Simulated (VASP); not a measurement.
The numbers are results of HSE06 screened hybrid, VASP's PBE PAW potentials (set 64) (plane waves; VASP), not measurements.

The input files of a VASP run:

INCAR:
```
LREAL=Auto
SIGMA=0.05   # width (eV)
PRECFOCK=Fast
LCHARG=.FALSE.
SYSTEM=Ga31As31
LHFCALC=.TRUE.
ISYM=0
HFSCREEN=0.2   # 1/Angstrom
ISIF=0
ENCUT=400
ISMEAR=0
LWAVE=.FALSE.
GGA=PE
PREC=Normal
NELECT=246.0
EDIFF=1E-5   # SCF stop (eV)
LMAXMIX=4
NELMIN=4
AEXX=0.25
LASPH=.TRUE.   # aspherical one-centre terms
ALGO=Normal
NELM=50   # most electronic steps
```

POSCAR:
```
Ga31As31
1
   11.5222104216     0.0000000000     0.0000000000
    0.0000000000    11.5222104216     0.0000000000
    0.0000000000     0.0000000000    11.5222104216
Ga As
31 31
Direct
  0.5013745392   0.0009403615   0.0010768393
  0.7511037101   0.2489610308   0.9975130706
  0.7510607480   0.9974313576   0.2489552859
  0.0007262752   0.9992212941   0.9993203197
  0.2521511587   0.2519740060   0.0015528601
  0.4987515942   0.5012462221   0.9984087323
  0.7479615333   0.7479038771   0.0015652883
  0.2521573433   0.0015513185   0.2519551416
  0.5042181980   0.2525544629   0.2525834795
  0.7473277907   0.4957379494   0.2525017924
  0.4987762930   0.9984459638   0.5013390580
  0.7474438710   0.2524512045   0.4957455212
  0.7480562166   0.0014362587   0.7480231001
  0.9991194146   0.4985858488   0.0010683337
  0.2508316296   0.7491407916   0.0002699563
  0.0026469008   0.2489080086   0.2490390468
  0.2537264940   0.5045711926   0.2554122410
  0.4954303441   0.7461972012   0.2554698914
  0.9990993129   0.0009841369   0.4987013209
  0.2536755884   0.2553208569   0.5046031023
  0.7446679645   0.7463456075   0.5044924445
  0.2508265432   0.0002250516   0.7492011908
  0.4955362556   0.2552059613   0.7463003223
  0.7446099296   0.5044092627   0.7464069786
  0.9984073089   0.7478994190   0.2519630423
  0.0014775690   0.5011480574   0.5012731150
  0.2534072380   0.7464987478   0.4959362906
  0.9984000749   0.2519378762   0.7480087742
  0.2536666657   0.4958300121   0.7464910095
  0.5041156190   0.7463669612   0.7463727566
  0.9998575847   0.7490778140   0.7492111091
  0.6275437650   0.1259797736   0.1260103323
  0.8741001965   0.3724050128   0.1260826491
  0.8740744365   0.1259190225   0.3724670466
  0.1263187921   0.1246401477   0.1246310464
  0.3777521680   0.3778575805   0.1286315356
  0.6220771326   0.6222611690   0.1285849872
  0.8753337925   0.8737148195   0.1246384597
  0.3777642218   0.1286347613   0.3778758896
  0.8713915396   0.6222504852   0.3777679151
  0.6222862011   0.1284491372   0.6223110143
  0.8713569192   0.3777573040   0.6223391694
  0.8753381987   0.1245871428   0.8738231225
  0.1249938847   0.6253495507   0.1261021915
  0.3746817571   0.8749672371   0.1260720443
  0.1261303809   0.3754189368   0.3754327893
  0.3847706178   0.6151014297   0.3875278608
  0.6245167996   0.8739013195   0.3754034813
  0.1249722830   0.1260865425   0.6254171384
  0.3848919106   0.3872020874   0.6151777781
  0.6127993389   0.6151171410   0.6151298225
  0.8739659375   0.8749834405   0.6253918270
  0.3746851466   0.1260052053   0.8750354029
  0.6245485531   0.3753254381   0.8739308785
  0.8739236565   0.6253048102   0.8750531661
  0.1247619234   0.8752538618   0.3745716304
  0.1260678181   0.6252086222   0.6253006114
  0.3746453716   0.8738994556   0.6253118241
  0.1248181016   0.3746180267   0.8752231556
  0.3747117370   0.6253183173   0.8739208146
  0.6252615353   0.8751709011   0.8752025570
  0.1253401738   0.8746552062   0.8746854436
```

KPOINTS:
```
K-points
0
G
1 1 1
```

POTCAR, in this order: Ga As (PBE.64 set). Program: vasp_gam. Read from the step before: WAVECAR.

What VASP printed:

**OUTCAR**
```
 ion  position               nearest neighbor table
   1  0.501  0.001  0.001-  61 2.50  32 2.50  45 2.51  53 2.51
   2  0.751  0.249  0.998-  43 2.48  33 2.50  32 2.50  54 2.50
   3  0.751  0.997  0.249-  38 2.48  32 2.50  34 2.50  48 2.50
   4  0.001  0.999  0.999-  62 2.49  38 2.50  43 2.50  35 2.50
   5  0.252  0.252  0.002-  53 2.50  35 2.50  59 2.50  36 2.52
   6  0.499  0.501  0.998-  60 2.48  37 2.49  36 2.49  54 2.50
   7  0.748  0.748  0.002-  55 2.50  38 2.50  61 2.50  37 2.52
   8  0.252  0.002  0.252-  45 2.49  35 2.50  56 2.50  39 2.52
   9  0.504  0.253  0.253-  39 2.50  36 2.50  32 2.50
  10  0.747  0.496  0.253-  37 2.50  40 2.50  33 2.50
  11  0.499  0.998  0.501-  58 2.48  41 2.49  39 2.49  48 2.50
  12  0.747  0.252  0.496-  41 2.50  42 2.50  34 2.50
  13  0.748  0.001  0.748-  52 2.49  43 2.50  61 2.50  41 2.52
  14  0.999  0.499  0.001-  59 2.50  33 2.50  44 2.51  55 2.51
  15  0.251  0.749  0.000-  60 2.49  44 2.50  45 2.50  62 2.51
  16  0.003  0.249  0.249-  35 2.48  34 2.50  33 2.50  46 2.50
  17  0.254  0.505  0.255-  47 2.49  46 2.51  36 2.51  44 2.52
  18  0.495  0.746  0.255-  47 2.49  48 2.51  37 2.51  45 2.52
  19  0.999  0.001  0.499-  56 2.50  34 2.50  49 2.51  52 2.51
  20  0.254  0.255  0.505-  50 2.49  46 2.51  39 2.51  49 2.52
  21  0.745  0.746  0.504-  51 2.49  48 2.51  40 2.51  52 2.52
  22  0.251  0.000  0.749-  58 2.49  53 2.50  49 2.50  62 2.50
  23  0.496  0.255  0.746-  50 2.49  54 2.51  41 2.51  53 2.52
  24  0.745  0.504  0.746-  51 2.49  54 2.51  42 2.51  55 2.52
  25  0.998  0.748  0.252-  44 2.49  38 2.50  56 2.50  40 2.52
  26  0.001  0.501  0.501-  57 2.48  42 2.49  40 2.49  46 2.50
  27  0.253  0.746  0.496-  47 2.48  57 2.52  58 2.52  56 2.52
  28  0.998  0.252  0.748-  49 2.49  43 2.50  59 2.50  42 2.52
  29  0.254  0.496  0.746-  50 2.48  60 2.52  57 2.52  59 2.52
  30  0.504  0.746  0.746-  51 2.48  60 2.52  58 2.52  61 2.52
  31  1.000  0.749  0.749-  57 2.49  55 2.50  52 2.50  62 2.50
  32  0.628  0.126  0.126-   3 2.50   2 2.50   1 2.50   9 2.50
  33  0.874  0.372  0.126-  16 2.50   2 2.50  14 2.50  10 2.50
  34  0.874  0.126  0.372-  16 2.50   3 2.50  19 2.50  12 2.50
  35  0.126  0.125  0.125-  16 2.48   5 2.50   8 2.50   4 2.50
  36  0.378  0.378  0.129-   6 2.49   9 2.50  17 2.51   5 2.52
  37  0.622  0.622  0.129-   6 2.49  10 2.50  18 2.51   7 2.52
  38  0.875  0.874  0.125-   3 2.48   4 2.50  25 2.50   7 2.50
  39  0.378  0.129  0.378-  11 2.49   9 2.50  20 2.51   8 2.52
...
```

OSZICAR:
```
       N       E                     dE             d eps       ncg     rms          rms(c)
DAV:   1    -0.301421282828E+03   -0.30142E+03   -0.21232E+01   312   0.124E+01    0.132E+01
DAV:   2    -0.301574296968E+03   -0.15301E+00   -0.60204E-01   333   0.129E+00    0.865E+00
DAV:   3    -0.301514852019E+03    0.59445E-01   -0.15897E-01   351   0.596E-01    0.513E+00
DAV:   4    -0.301498503234E+03    0.16349E-01   -0.38559E-02   345   0.312E-01    0.295E+00
DAV:   5    -0.301487423192E+03    0.11080E-01   -0.17426E-02   345   0.236E-01    0.168E+00
DAV:   6    -0.301487030941E+03    0.39225E-03   -0.14217E-02   354   0.151E-01    0.899E-01
DAV:   7    -0.301485654220E+03    0.13767E-02   -0.10949E-03   336   0.855E-02    0.504E-01
DAV:   8    -0.301485464891E+03    0.18933E-03   -0.33688E-03   354   0.700E-02    0.275E-01
DAV:   9    -0.301485534686E+03   -0.69795E-04   -0.59101E-04   324   0.388E-02    0.146E-01
DAV:  10    -0.301485402225E+03    0.13246E-03   -0.47687E-04   309   0.352E-02    0.805E-02
DAV:  11    -0.301485472415E+03   -0.70190E-04   -0.36570E-04   360   0.205E-02    0.356E-02
DAV:  12    -0.301485450235E+03    0.22180E-04   -0.33642E-05   252   0.150E-02    0.190E-02
DAV:  13    -0.301485456923E+03   -0.66875E-05   -0.11153E-04   309   0.121E-02    0.111E-02
DAV:  14    -0.301485461766E+03   -0.48430E-05   -0.14011E-05   189   0.646E-03
   1 F= -.30148546E+03 E0= -.30148497E+03  d E =-.988649E-03
```

OUTCAR:
```
------------------------ aborting loop because EDIFF is reached ----------------------------------------
  volume of cell :     1529.70
      direct lattice vectors                 reciprocal lattice vectors
    11.522210422  0.000000000  0.000000000     0.086788903  0.000000000  0.000000000
     0.000000000 11.522210422  0.000000000     0.000000000  0.086788903  0.000000000
     0.000000000  0.000000000 11.522210422     0.000000000  0.000000000  0.086788903
  FREE ENERGIE OF THE ION-ELECTRON SYSTEM (eV)
  ---------------------------------------------------
  free  energy   TOTEN  =      -301.4854617658 eV

  energy  without entropy=     -301.4844731172  energy(sigma->0) =     -301.48496744

  exchange ACFDT corr.  =         0.00000000  see jH, gK, PRB 81, 115126
```
(Selected blocks of OUTCAR.)

The cell is charged, with a uniform compensating background. The supercell is sampled at Γ alone, which is coarse: total energies, pressure and levels can be off, energies of defects by several tenths of an eV.

The cell is a supercell with a defect, built from GaAs (zinc blende): vac_Ga-vac_As, charge +2. The cell's shape comes from a PBE relaxation. The run is not spin-polarised, so no state with unpaired spins was tried.
